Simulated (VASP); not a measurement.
OSZICAR of a VASP run on PbF2:

File OSZICAR:
```
...
       N       E                     dE             d eps       ncg     rms          rms(c)
DAV:   1    -0.209453649581E+03    0.53188E+00   -0.18208E+02   700   0.648E+01    0.207E+00
DAV:   2    -0.209869290121E+03   -0.41564E+00   -0.59918E+00   788   0.127E+01    0.123E+00
DAV:   3    -0.209891015685E+03   -0.21726E-01   -0.21119E-01   804   0.292E+00    0.769E-01
DAV:   4    -0.209879132884E+03    0.11883E-01   -0.56060E-02   738   0.152E+00    0.331E-01
DAV:   5    -0.209972483817E+03   -0.93351E-01   -0.71556E-02   702   0.160E+00    0.164E-01
DAV:   6    -0.209965681210E+03    0.68026E-02   -0.29406E-02   700   0.105E+00    0.132E-01
DAV:   7    -0.209973888980E+03   -0.82078E-02   -0.12555E-02   712   0.594E-01    0.120E-01
DAV:   8    -0.209976026612E+03   -0.21376E-02   -0.96580E-04   806   0.210E-01    0.788E-02
DAV:   9    -0.209974631118E+03    0.13955E-02   -0.19606E-03   724   0.300E-01    0.267E-02
DAV:  10    -0.209977916362E+03   -0.32852E-02   -0.73216E-04   772   0.175E-01    0.367E-02
DAV:  11    -0.209979433944E+03   -0.15176E-02   -0.73712E-04   706   0.186E-01    0.852E-03
DAV:  12    -0.209978643486E+03    0.79046E-03   -0.18518E-03   704   0.244E-01    0.138E-02
DAV:  13    -0.209978681892E+03   -0.38405E-04   -0.64399E-05   812   0.561E-02    0.150E-02
DAV:  14    -0.209978875325E+03   -0.19343E-03   -0.30452E-05   600   0.436E-02    0.143E-02
DAV:  15    -0.209982175027E+03   -0.32997E-02   -0.99395E-04   708   0.188E-01    0.813E-03
DAV:  16    -0.209982760664E+03   -0.58564E-03   -0.26803E-04   644   0.977E-02    0.127E-02
DAV:  17    -0.209982734201E+03    0.26463E-04   -0.18854E-05   592   0.366E-02    0.981E-03
DAV:  18    -0.209982883974E+03   -0.14977E-03   -0.25789E-05   522   0.392E-02    0.267E-03
DAV:  19    -0.209982974132E+03   -0.90158E-04   -0.31241E-05   610   0.429E-02    0.740E-03
DAV:  20    -0.209983130792E+03   -0.15666E-03   -0.43467E-05   656   0.528E-02    0.653E-03
DAV:  21    -0.209983166007E+03   -0.35215E-04   -0.69881E-06   526   0.220E-02    0.400E-03
DAV:  22    -0.209983208115E+03   -0.42108E-04   -0.85009E-06   484   0.247E-02    0.137E-03
DAV:  23    -0.209983209860E+03   -0.17455E-05   -0.38212E-06   424   0.174E-02
   9 F= -.20998321E+03 E0= -.20998321E+03  d E =-.119948E-01
       N       E                     dE             d eps       ncg     rms          rms(c)
DAV:   1    -0.209910955957E+03    0.72252E-01   -0.77106E+01   704   0.430E+01    0.120E+00
DAV:   2    -0.210075371106E+03   -0.16442E+00   -0.20275E+00   766   0.809E+00    0.504E-01
DAV:   3    -0.209995274693E+03    0.80096E-01   -0.95075E-02   748   0.199E+00    0.386E-01
DAV:   4    -0.210028472144E+03   -0.33197E-01   -0.35517E-02   760   0.133E+00    0.142E-01
DAV:   5    -0.209985247883E+03    0.43224E-01   -0.33213E-02   708   0.118E+00    0.803E-02
DAV:   6    -0.209984728152E+03    0.51973E-03   -0.17418E-02   734   0.786E-01    0.534E-02
DAV:   7    -0.209977593959E+03    0.71342E-02   -0.79495E-03   716   0.594E-01    0.332E-02
DAV:   8    -0.209987129909E+03   -0.95359E-02   -0.75935E-03   702   0.507E-01    0.196E-02
DAV:   9    -0.209987673862E+03   -0.54395E-03   -0.40683E-04   892   0.143E-01    0.126E-02
DAV:  10    -0.209987248136E+03    0.42573E-03   -0.21915E-04   750   0.996E-02    0.695E-03
DAV:  11    -0.209987696682E+03   -0.44855E-03   -0.19504E-04   704   0.959E-02    0.369E-03
DAV:  12    -0.209987641774E+03    0.54909E-04   -0.46656E-05   652   0.544E-02    0.222E-03
DAV:  13    -0.209987829447E+03   -0.18767E-03   -0.24826E-05   520   0.391E-02    0.177E-03
DAV:  14    -0.209987797107E+03    0.32340E-04   -0.57373E-06   438   0.199E-02    0.142E-03
DAV:  15    -0.209987960433E+03   -0.16333E-03   -0.12658E-05   476   0.267E-02    0.105E-03
DAV:  16    -0.209988058334E+03   -0.97901E-04   -0.37219E-06   450   0.184E-02    0.107E-03
DAV:  17    -0.209988080986E+03   -0.22651E-04   -0.24721E-06   424   0.148E-02    0.740E-04
DAV:  18    -0.209988040868E+03    0.40118E-04   -0.64089E-06   428   0.205E-02    0.723E-04
DAV:  19    -0.209988057834E+03   -0.16967E-04   -0.24181E-06   420   0.139E-02    0.649E-04
DAV:  20    -0.209988111365E+03   -0.53531E-04   -0.14758E-06   420   0.115E-02    0.501E-04
DAV:  21    -0.209988123471E+03   -0.12105E-04   -0.14752E-06   420   0.108E-02    0.448E-04
DAV:  22    -0.209988144671E+03   -0.21200E-04   -0.72951E-07   424   0.815E-03    0.436E-04
DAV:  23    -0.209988151627E+03   -0.69561E-05   -0.43510E-07   420   0.612E-03
  10 F= -.20998815E+03 E0= -.20998815E+03  d E =-.169366E-01
       N       E                     dE             d eps       ncg     rms          rms(c)
DAV:   1    -0.209970609803E+03    0.17535E-01   -0.60510E+00   704   0.118E+01    0.267E-01
DAV:   2    -0.209976728203E+03   -0.61184E-02   -0.15236E-01   860   0.258E+00    0.122E-01
DAV:   3    -0.209989561340E+03   -0.12833E-01   -0.73293E-03   784   0.632E-01    0.857E-02
DAV:   4    -0.209986560604E+03    0.30007E-02   -0.20215E-03   784   0.294E-01    0.478E-02
DAV:   5    -0.209990575375E+03   -0.40148E-02   -0.30957E-03   736   0.391E-01    0.193E-02
DAV:   6    -0.209991448724E+03   -0.87335E-03   -0.58926E-04   800   0.154E-01    0.107E-02
DAV:   7    -0.209991488947E+03   -0.40223E-04   -0.91050E-05   774   0.682E-02    0.697E-03
DAV:   8    -0.209991434692E+03    0.54255E-04   -0.13783E-04   652   0.754E-02    0.574E-03
DAV:   9    -0.209991581646E+03   -0.14695E-03   -0.66153E-05   644   0.548E-02    0.194E-03
DAV:  10    -0.209991583102E+03   -0.14562E-05   -0.20178E-05   512   0.331E-02
  11 F= -.20999158E+03 E0= -.20999158E+03  d E =-.343147E-02
       N       E                     dE             d eps       ncg     rms          rms(c)
DAV:   1    -0.209948181830E+03    0.43400E-01   -0.12276E+01   704   0.167E+01    0.391E-01
DAV:   2    -0.209963303232E+03   -0.15121E-01   -0.33876E-01   868   0.372E+00    0.181E-01
DAV:   3    -0.209989026836E+03   -0.25724E-01   -0.14186E-02   792   0.863E-01    0.125E-01
DAV:   4    -0.209984076728E+03    0.49501E-02   -0.39271E-03   784   0.408E-01    0.688E-02
DAV:   5    -0.209991100903E+03   -0.70242E-02   -0.56188E-03   736   0.505E-01    0.285E-02
DAV:   6    -0.209992478271E+03   -0.13774E-02   -0.12309E-03   760   0.219E-01    0.148E-02
DAV:   7    -0.209993147803E+03   -0.66953E-03   -0.49774E-04   702   0.143E-01    0.995E-03
DAV:   8    -0.209991983509E+03    0.11643E-02   -0.80123E-04   700   0.168E-01    0.837E-03
DAV:   9    -0.209992938411E+03   -0.95490E-03   -0.43254E-04   700   0.137E-01    0.366E-03
DAV:  10    -0.209993252723E+03   -0.31431E-03   -0.11259E-04   644   0.712E-02    0.198E-03
DAV:  11    -0.209993364197E+03   -0.11147E-03   -0.28440E-05   728   0.424E-02    0.195E-03
DAV:  12    -0.209993368760E+03   -0.45631E-05   -0.10342E-05   498   0.229E-02
  12 F= -.20999337E+03 E0= -.20999337E+03  d E =-.521713E-02
       N       E                     dE             d eps       ncg     rms          rms(c)
DAV:   1    -0.209992632514E+03    0.73168E-03   -0.27113E-01   702   0.244E+00    0.485E-02
DAV:   2    -0.209989900889E+03    0.27316E-02   -0.75613E-03   716   0.538E-01    0.201E-02
DAV:   3    -0.209993230899E+03   -0.33300E-02   -0.31413E-03   700   0.360E-01    0.163E-02
DAV:   4    -0.209992475043E+03    0.75586E-03   -0.38944E-04   700   0.133E-01    0.100E-02
DAV:   5    -0.209993273273E+03   -0.79823E-03   -0.50807E-04   700   0.145E-01    0.679E-03
DAV:   6    -0.209993412954E+03   -0.13968E-03   -0.16443E-04   700   0.888E-02    0.309E-03
DAV:   7    -0.209993532929E+03   -0.11998E-03   -0.26010E-05   540   0.370E-02    0.167E-03
DAV:   8    -0.209993603473E+03   -0.70545E-04   -0.25304E-05   564   0.351E-02    0.192E-03
DAV:   9    -0.209993530328E+03    0.73145E-04   -0.81179E-06   478   0.234E-02    0.117E-03
DAV:  10    -0.209993539844E+03   -0.95157E-05   -0.35682E-06   420   0.147E-02
  13 F= -.20999354E+03 E0= -.20999354E+03  d E =-.538822E-02
       N       E                     dE             d eps       ncg     rms          rms(c)
DAV:   1    -0.209991395339E+03    0.21350E-02   -0.16084E+00   700   0.658E+00    0.146E-01
DAV:   2    -0.209990953907E+03    0.44143E-03   -0.37586E-02   760   0.109E+00    0.638E-02
DAV:   3    -0.209994159028E+03   -0.32051E-02   -0.22509E-03   700   0.296E-01    0.507E-02
DAV:   4    -0.209992467477E+03    0.16916E-02   -0.92935E-04   700   0.188E-01    0.226E-02
DAV:   5    -0.209994753857E+03   -0.22864E-02   -0.81069E-04   700   0.190E-01    0.836E-03
DAV:   6    -0.209994678050E+03    0.75807E-04   -0.18328E-04   768   0.947E-02    0.564E-03
DAV:   7    -0.209994581923E+03    0.96127E-04   -0.53570E-05   642   0.550E-02    0.236E-03
DAV:   8    -0.209994606912E+03   -0.24990E-04   -0.13166E-05   520   0.266E-02    0.157E-03
DAV:   9    -0.209994683199E+03   -0.76287E-04   -0.25514E-05   564   0.433E-02    0.891E-04
DAV:  10    -0.209994643111E+03    0.40088E-04   -0.12212E-05   504   0.304E-02    0.787E-04
DAV:  11    -0.209994637663E+03    0.54480E-05   -0.10600E-06   444   0.101E-02
  14 F= -.20999464E+03 E0= -.20999464E+03  d E =-.109782E-02
       N       E                     dE             d eps       ncg     rms          rms(c)
DAV:   1    -0.209991358672E+03    0.32844E-02   -0.19389E+00   700   0.723E+00    0.160E-01
DAV:   2    -0.209990438895E+03    0.91978E-03   -0.45168E-02   760   0.121E+00    0.700E-02
DAV:   3    -0.209994620508E+03   -0.41816E-02   -0.27306E-03   700   0.328E-01    0.557E-02
DAV:   4    -0.209992691399E+03    0.19291E-02   -0.11405E-03   732   0.208E-01    0.247E-02
DAV:   5    -0.209995110497E+03   -0.24191E-02   -0.93900E-04   708   0.203E-01    0.913E-03
DAV:   6    -0.209995078414E+03    0.32083E-04   -0.17987E-04   772   0.879E-02    0.588E-03
DAV:   7    -0.209995071397E+03    0.70172E-05   -0.52319E-05   708   0.555E-02
  15 F= -.20999507E+03 E0= -.20999507E+03  d E =-.153155E-02
```

Question: Which electronic solver shows in the log?

Answer: It is blocked Davidson (ALGO = Normal, or the opening steps of other solvers). The INCAR had ALGO = Normal.

Question: Can the final energy be trusted as converged?

Answer: The run converged. It stopped with EDIFF = 1E-5, NELM = 100, NSW = 50 and EDIFFG = -0.03 after 15 ionic steps (r2SCAN meta-GGA, plane waves, VASP's PBE PAW potentials (set 64)).

The cell is a thin slab with vacuum, built from PbF2 (fluorite, the β form): (111) face.
